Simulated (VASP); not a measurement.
All values below come from PBE GGA, VASP's PBE PAW potentials (set 64) (plane waves; VASP).

VASP ran on this input.

**KPOINTS**
```
Automatic mesh
0
G
 11 11 11
0 0 0
```

### POSCAR
```
RuAl
1
    2.9774450000     0.0000000000     0.0000000000
    0.0000000000     3.0132180000     0.0000000000
    0.0000000000     0.0000000000     3.0479160000
Al Ru
1 1
Direct
  0.5000000000   0.5000000000   0.5000000000
  0.0254500000   0.0000000000   0.0000000000
```

### INCAR
```
! general
SYSTEM  = RuAl
PREC    = Accurate
ENCUT   = 400
LREAL   = .FALSE.
LASPH   = .TRUE.

! electronic loop
EDIFF   = 1E-6
NELM    = 100
ALGO    = Normal
LMAXMIX = 4

! smearing
ISMEAR  = 1
SIGMA   = 0.1

! functional
GGA     = PE

! ions
ISIF    = 2

! output
LWAVE   = .FALSE.
LCHARG  = .FALSE.
```

POTCAR, in this order: Al Ru_pv (PBE.64 set). Program: vasp_std.

Output of the run:

OSZICAR:
```
       N       E                     dE             d eps       ncg     rms          rms(c)
DAV:   1     0.882982338675E+02    0.88298E+02   -0.81617E+03  5328   0.108E+03
DAV:   2    -0.131486266467E+02   -0.10145E+03   -0.97394E+02  5744   0.307E+02
DAV:   3    -0.148721195390E+02   -0.17235E+01   -0.16955E+01  6068   0.410E+01
DAV:   4    -0.148889027682E+02   -0.16783E-01   -0.16778E-01  6224   0.408E+00
DAV:   5    -0.148892965659E+02   -0.39380E-03   -0.39379E-03  6296   0.532E-01    0.117E+01
DAV:   6    -0.143143442077E+02    0.57495E+00   -0.36927E+00  5416   0.217E+01    0.237E+00
DAV:   7    -0.142378930066E+02    0.76451E-01   -0.29811E-01  5460   0.640E+00    0.197E+00
DAV:   8    -0.142237345992E+02    0.14158E-01   -0.19075E-02  5756   0.134E+00    0.210E-01
DAV:   9    -0.142236253747E+02    0.10922E-03   -0.30590E-04  6176   0.183E-01    0.129E-01
DAV:  10    -0.142236184225E+02    0.69522E-05   -0.52619E-05  5980   0.880E-02    0.144E-02
DAV:  11    -0.142236171184E+02    0.13041E-05   -0.52207E-06  5888   0.292E-02    0.603E-03
DAV:  12    -0.142236169646E+02    0.15380E-06   -0.23032E-07  2872   0.540E-03
   1 F= -.14223617E+02 E0= -.14223345E+02  d E =-.815964E-03
```

OUTCAR:
```
------------------------ aborting loop because EDIFF is reached ----------------------------------------
  FORCE on cell =-STRESS in cart. coord.  units (eV):
  Direction    XX          YY          ZZ          XY          YZ          ZX
  --------------------------------------------------------------------------------------
  Total       -0.0594268     -0.2919533     -0.5762220      0.0000000      0.0000000      0.0000000
  in kB       -3.4818975    -17.1059265    -33.7616097      0.0000000      0.0000000      0.0000000
  external PRESSURE =     -18.1164779 kB  Pullay stress =       0.0000000 kB
  volume of cell :       27.34
      direct lattice vectors                 reciprocal lattice vectors
     2.977445000  0.000000000  0.000000000     0.335858429  0.000000000  0.000000000
     0.000000000  3.013218000  0.000000000     0.000000000  0.331871109  0.000000000
     0.000000000  0.000000000  3.047916000     0.000000000  0.000000000  0.328093031
 POSITION                                       TOTAL-FORCE (eV/Angst)
 -----------------------------------------------------------------------------------
      1.48872      1.50661      1.52396         0.536855      0.000000      0.000000
      0.07578      0.00000      0.00000        -0.536855      0.000000      0.000000
 -----------------------------------------------------------------------------------
    total drift:                               -0.000083      0.000000      0.000000
  FREE ENERGIE OF THE ION-ELECTRON SYSTEM (eV)
  ---------------------------------------------------
  free  energy   TOTEN  =       -14.2236169646 eV

  energy  without entropy=      -14.2228010002  energy(sigma->0) =      -14.22334498
```
(Selected blocks of OUTCAR.)

The compound is RuAl in the CsCl type structure. The cell was not relaxed at this level, atoms are displaced from their ideal sites. The electron count is odd and the run is not spin-polarised, which forces a metal.
